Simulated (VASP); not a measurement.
The input files of a VASP run:

POSCAR:
```
TiB2
1
    1.5453000000    -2.6765380000     0.0000000000
    1.5453000000     2.6765380000     0.0000000000
    0.0000000000     0.0000000000     3.2946000000
Ti B
1 2
Direct
  0.0000000000   0.0000000000   0.0000000000
  0.3333330000   0.6666670000   0.5000000000
  0.6666670000   0.3333330000   0.5000000000
```

### KPOINTS
```
Automatic mesh
0
Gamma
9 9 7
0 0 0
```

INCAR:
```
SYSTEM = TiB2
PREC = Accurate
ENCUT = 520
EDIFF = 1E-6
NELM = 5
ALGO = Normal
LREAL = .FALSE.
LASPH = .TRUE.
ISMEAR = 1
SIGMA = 0.1
GGA = PE
LMAXMIX = 4
LWAVE = .FALSE.
LCHARG = .FALSE.
ISIF = 2
```

POTCAR, in this order: Ti_sv B (PBE.64 set). Program: vasp_std.

The run wrote:

standard output:
```
 POSCAR found type information on POSCAR TiB
 POSCAR found :  2 types and       3 ions
 Reading from existing POTCAR
 Reading from existing POTCAR
 LDA part: xc-table for (Slater+PW92), standard interpolation
 POSCAR, INCAR and KPOINTS ok, starting setup
 WAVECAR not read
 entering main loop
       N       E                     dE             d eps       ncg     rms          rms(c)
DAV:   1     0.123287728291E+03    0.12329E+03   -0.93144E+03  1248   0.155E+03
DAV:   2    -0.193386973481E+02   -0.14263E+03   -0.13898E+03  1258   0.384E+02
DAV:   3    -0.290819483360E+02   -0.97433E+01   -0.95819E+01  1875   0.939E+01
DAV:   4    -0.294243677650E+02   -0.34242E+00   -0.33993E+00  1565   0.160E+01
DAV:   5    -0.294347258746E+02   -0.10358E-01   -0.10357E-01  1901   0.250E+00

 -----------------------------------------------------------------------------
|                                                                             |
|           W    W    AA    RRRRR   N    N  II  N    N   GGGG   !!!           |
|           W    W   A  A   R    R  NN   N  II  NN   N  G    G  !!!           |
|           W    W  A    A  R    R  N N  N  II  N N  N  G       !!!           |
|           W WW W  AAAAAA  RRRRR   N  N N  II  N  N N  G  GGG   !            |
|           WW  WW  A    A  R   R   N   NN  II  N   NN  G    G                |
|           W    W  A    A  R    R  N    N  II  N    N   GGGG   !!!           |
|                                                                             |
|     The electronic self-consistency was not achieved in the given           |
|     number of steps (NELM). The forces and other quantities evaluated       |
|     might not be reliable so examine the results carefully. If you find     |
|     spurious results, we suggest increasing NELM, if you were close to      |
|     convergence or switching to a different ALGO or adjusting the           |
|     density mixing parameters otherwise.                                    |
|                                                                             |
 -----------------------------------------------------------------------------

   1 F= -.29434726E+02 E0= -.29434517E+02  d E =-.627873E-03
```

OUTCAR:
```
------------------------ aborting loop EDIFF was not reached (unconverged)  ----------------------------
  FORCE on cell =-STRESS in cart. coord.  units (eV):
  Direction    XX          YY          ZZ          XY          YZ          ZX
  --------------------------------------------------------------------------------------
  Total      -36.4575636    -36.4575605    -27.1822087      0.0000000      0.0000000     -0.0000000
  in kB    -2143.2819989  -2143.2818181  -1597.9986828      0.0000000      0.0000000     -0.0000000
  external PRESSURE =   -1961.5208333 kB  Pullay stress =       0.0000000 kB
  volume of cell :       27.25
      direct lattice vectors                 reciprocal lattice vectors
     1.545300000 -2.676538000  0.000000000     0.323561768 -0.186808482  0.000000000
     1.545300000  2.676538000  0.000000000     0.323561768  0.186808482  0.000000000
     0.000000000  0.000000000  3.294600000     0.000000000  0.000000000  0.303526984
 POSITION                                       TOTAL-FORCE (eV/Angst)
 -----------------------------------------------------------------------------------
      0.00000      0.00000      0.00000        -0.000000      0.000000      0.000000
      1.54530      0.89218      1.64730         0.000000      0.000000      0.000000
      1.54530     -0.89218      1.64730        -0.000000     -0.000000     -0.000000
 -----------------------------------------------------------------------------------
    total drift:                                0.000000      0.000000      0.000000
  FREE ENERGIE OF THE ION-ELECTRON SYSTEM (eV)
  ---------------------------------------------------
  free  energy   TOTEN  =       -29.4347258746 eV

  energy  without entropy=      -29.4340980019  energy(sigma->0) =      -29.43451658
```
(Selected blocks of OUTCAR.)

Read input and log: which fault does this run have?
A) NELM is too small, so the electronic loop ends before EDIFF is met
B) LEPSILON was set with a meta-GGA
C) MAGMOM holds more values than there are atoms
D) NSW is too small for the relaxation to finish

A, NELM is too small, so the electronic loop ends before EDIFF is met. The run did not converge; its last values are not results. Against the sound run, the energy per atom (σ→0) decreases by 1.691 eV/atom; the pressure falls by 182.77 GPa.

To mend it, set NELM = 100.

The mended run (PBE GGA, plane waves, VASP's PBE PAW potentials (set 64)) converges, and its OSZICAR ends with
```
   1 F= -.24361789E+02 E0= -.24362037E+02  d E =0.744626E-03
```

The compound is TiB2 in the AlB2 type structure. The cell was not relaxed at this level.
